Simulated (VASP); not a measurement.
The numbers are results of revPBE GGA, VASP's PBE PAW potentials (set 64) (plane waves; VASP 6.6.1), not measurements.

A VASP calculation is set up with these files.

### KPOINTS
```
Automatic mesh
0
Gamma
9 9 9
0 0 0
```

INCAR:
```
# general
SYSTEM   =  AlNi3
PREC     =  Accurate
ENCUT    =  300
LREAL    =  .FALSE.
LASPH    =  .TRUE.

# electronic loop
EDIFF    =  1E-6
NELM     =  100
ALGO     =  Normal
LMAXMIX  =  4

# smearing
ISMEAR   =  1
SIGMA    =  0.2

# functional
GGA      =  RE

# spin
ISPIN    =  2

# ions
ISIF     =  2

# output
LWAVE    =  .FALSE.
LCHARG   =  .FALSE.
LORBIT   =  11
```

### POSCAR
```
AlNi3
1
    3.5945680000     0.0000000000     0.0000000000
    0.0000000000     3.5945680000     0.0000000000
    0.0000000000     0.0000000000     3.5945680000
Al Ni
1 3
Direct
  0.0000000000   0.0000000000   0.0000000000
  0.0000000000   0.5000000000   0.5000000000
  0.5000000000   0.0000000000   0.5000000000
  0.5000000000   0.5000000000   0.0000000000
```

POTCAR, in this order: Al Ni (PBE.64 set). Program: vasp_std. The INCAR's line for the spin-polarised start is left out here.

What VASP printed:

**OUTCAR**
```
 ion  position               nearest neighbor table
   1  0.000  0.000  0.000-   2 2.54   3 2.54   4 2.54   2 2.54   3 2.54   2 2.54   4 2.54   2 2.54
                             3 2.54   4 2.54   3 2.54   4 2.54
   2  0.000  0.500  0.500-   1 2.54   3 2.54   4 2.54   1 2.54   4 2.54   1 2.54   3 2.54   1 2.54
                             3 2.54   4 2.54   4 2.54   3 2.54
   3  0.500  0.000  0.500-   1 2.54   2 2.54   4 2.54   1 2.54   4 2.54   2 2.54   4 2.54   4 2.54
                             1 2.54   2 2.54   1 2.54   2 2.54
   4  0.500  0.500  0.000-   1 2.54   2 2.54   3 2.54   2 2.54   3 2.54   1 2.54   3 2.54   3 2.54
                             1 2.54   2 2.54   2 2.54   1 2.54
  LATTYP: Found a simple cubic cell.
 ALAT       =     3.5945680000
 Subroutine PRICEL returns:
 Original cell was already a primitive cell.
 Subroutine GETGRP returns: Found 48 space group operations
The static configuration has the point symmetry O_h .
The dynamic configuration has the point symmetry O_h .
The overall configuration has the point symmetry O_h .
 Subroutine INISYM returns: Found 48 space group operations
 Subroutine IBZKPT returns following result:
 Found     35 irreducible k-points:

 Following reciprocal coordinates:
            Coordinates               Weight
  0.000000  0.000000  0.000000      1.000000
  0.111111  0.000000  0.000000      6.000000
  0.222222  0.000000  0.000000      6.000000
  0.333333  0.000000  0.000000      6.000000
  0.444444  0.000000  0.000000      6.000000
  0.111111  0.111111  0.000000     12.000000
  0.222222  0.111111  0.000000     24.000000
  0.333333  0.111111  0.000000     24.000000
  0.444444  0.111111  0.000000     24.000000
  0.222222  0.222222  0.000000     12.000000
  0.333333  0.222222  0.000000     24.000000
  0.444444  0.222222  0.000000     24.000000
  0.333333  0.333333  0.000000     12.000000
  0.444444  0.333333  0.000000     24.000000
  0.444444  0.444444  0.000000     12.000000
  0.111111  0.111111  0.111111      8.000000
  0.222222  0.111111  0.111111     24.000000
  0.333333  0.111111  0.111111     24.000000
  0.444444  0.111111  0.111111     24.000000
  0.222222  0.222222  0.111111     24.000000
  0.333333  0.222222  0.111111     48.000000
  0.444444  0.222222  0.111111     48.000000
  0.333333  0.333333  0.111111     24.000000
  0.444444  0.333333  0.111111     48.000000
  0.444444  0.444444  0.111111     24.000000
  0.222222  0.222222  0.222222      8.000000
  0.333333  0.222222  0.222222     24.000000
  0.444444  0.222222  0.222222     24.000000
  0.333333  0.333333  0.222222     24.000000
  0.444444  0.333333  0.222222     48.000000
  0.444444  0.444444  0.222222     24.000000
  0.333333  0.333333  0.333333      8.000000
  0.444444  0.333333  0.333333     24.000000
  0.444444  0.444444  0.333333     24.000000
  0.444444  0.444444  0.444444      8.000000
   k-points           NKPTS =     35   k-points in BZ     NKDIM =     35   number of bands    NBANDS=     23
   number of dos      NEDOS =    301   number of ions     NIONS =      4
   total plane-waves  NPLWV =   8000
   dimension x,y,z NGX =    20 NGY =   20 NGZ =   20
   dimension x,y,z NGXF=    40 NGYF=   40 NGZF=   40
   ions per type =               1   3
   PREC   = accura    normal or accurate (medium, high low for compatibility)
   ISTART =      0    job   : 0-new  1-cont  2-samecut
   ICHARG =      2    charge: 1-file 2-atom 10-const
   ISPIN  =      2    spin polarized calculation?
   LNONCOLLINEAR =      F non collinear calculations
   LSORBIT =      F    spin-orbit coupling
   INIWAV =      1    electr: 0-lowe 1-rand  2-diag
   ENCUT  =  300.0 eV  22.05 Ry    4.70 a.u.   5.08  5.08  5.08*2*pi/ulx,y,z
   NELM   =    100;   NELMIN=  2; NELMDL= -5     # of ELM steps
   EDIFF  = 0.1E-05   stopping-criterion for ELM
   LREAL  =      F    real-space projection
...
```

**OSZICAR**
```
       N       E                     dE             d eps       ncg     rms          rms(c)
DAV:   1     0.140539749541E+03    0.14054E+03   -0.10222E+04  3308   0.118E+03
DAV:   2    -0.179944030392E+02   -0.15853E+03   -0.14986E+03  3241   0.267E+02
DAV:   3    -0.232045760879E+02   -0.52102E+01   -0.50684E+01  3815   0.665E+01
DAV:   4    -0.232752129332E+02   -0.70637E-01   -0.70615E-01  3758   0.666E+00
DAV:   5    -0.232772422476E+02   -0.20293E-02   -0.20293E-02  3888   0.108E+00    0.214E+01
DAV:   6    -0.254206163643E+02   -0.21434E+01   -0.52188E+01  3689   0.115E+02    0.227E+01
DAV:   7    -0.204928369076E+02    0.49278E+01   -0.15723E+01  3717   0.630E+01    0.250E+00
DAV:   8    -0.204858512290E+02    0.69857E-02   -0.35619E-01  3577   0.467E+00    0.162E+00
DAV:   9    -0.204647812985E+02    0.21070E-01   -0.27975E-02  4133   0.232E+00    0.903E-01
DAV:  10    -0.204616317037E+02    0.31496E-02   -0.41949E-03  4029   0.845E-01    0.155E-01
DAV:  11    -0.204615724694E+02    0.59234E-04   -0.39107E-04  3930   0.253E-01    0.892E-02
DAV:  12    -0.204615482889E+02    0.24180E-04   -0.49829E-05  3995   0.900E-02    0.482E-02
DAV:  13    -0.204615460372E+02    0.22517E-05   -0.13942E-05  4200   0.428E-02    0.161E-02
DAV:  14    -0.204615456792E+02    0.35802E-06   -0.29572E-06  3037   0.260E-02
   1 F= -.20461546E+02 E0= -.20463056E+02  d E =0.453226E-02  mag=     0.7720
```

File OUTCAR:
```
------------------------ aborting loop because EDIFF is reached ----------------------------------------
  FORCE on cell =-STRESS in cart. coord.  units (eV):
  Direction    XX          YY          ZZ          XY          YZ          ZX
  --------------------------------------------------------------------------------------
  Total       -0.2093003     -0.2093003     -0.2093003      0.0000000      0.0000000     -0.0000000
  in kB       -7.2200525     -7.2200525     -7.2200525      0.0000000      0.0000000     -0.0000000
  external PRESSURE =      -7.2200525 kB  Pullay stress =       0.0000000 kB
  volume of cell :       46.45
      direct lattice vectors                 reciprocal lattice vectors
     3.594568000  0.000000000  0.000000000     0.278197547  0.000000000  0.000000000
     0.000000000  3.594568000  0.000000000     0.000000000  0.278197547  0.000000000
     0.000000000  0.000000000  3.594568000     0.000000000  0.000000000  0.278197547
 POSITION                                       TOTAL-FORCE (eV/Angst)
 -----------------------------------------------------------------------------------
      0.00000      0.00000      0.00000         0.000000      0.000000      0.000000
      0.00000      1.79728      1.79728         0.000000      0.000000      0.000000
      1.79728      0.00000      1.79728         0.000000      0.000000      0.000000
      1.79728      1.79728      0.00000         0.000000      0.000000      0.000000
 -----------------------------------------------------------------------------------
    total drift:                               -0.000000      0.000000      0.000000
  FREE ENERGIE OF THE ION-ELECTRON SYSTEM (eV)
  ---------------------------------------------------
  free  energy   TOTEN  =       -20.4615456792 eV

  energy  without entropy=      -20.4660779415  energy(sigma->0) =      -20.46305643

 total charge

# of ion       s       p       d       tot
------------------------------------------
    1        0.408   0.385   0.000   0.793
    2        0.480   0.492   8.350   9.321
    3        0.480   0.492   8.350   9.321
    4        0.480   0.492   8.350   9.321
--------------------------------------------------
tot          1.848   1.860  25.049  28.757

 magnetization (x)

# of ion       s       p       d       tot
------------------------------------------
    1       -0.001  -0.009   0.000  -0.010
    2       -0.004  -0.011   0.293   0.278
    3       -0.004  -0.011   0.293   0.278
    4       -0.004  -0.011   0.293   0.278
--------------------------------------------------
tot         -0.011  -0.042   0.879   0.826
```
(Selected blocks of OUTCAR.)

At this cut-off the stress carries a Pulay error, which pulls relaxed volumes low. The run has a spin-polarised start.

The structure comes from a computed database's AlNi3 entry, with its cell scaled, so the pressure partly reflects that choice of volume; how it stands against other phases isn't given here. The cell was not relaxed at this level.
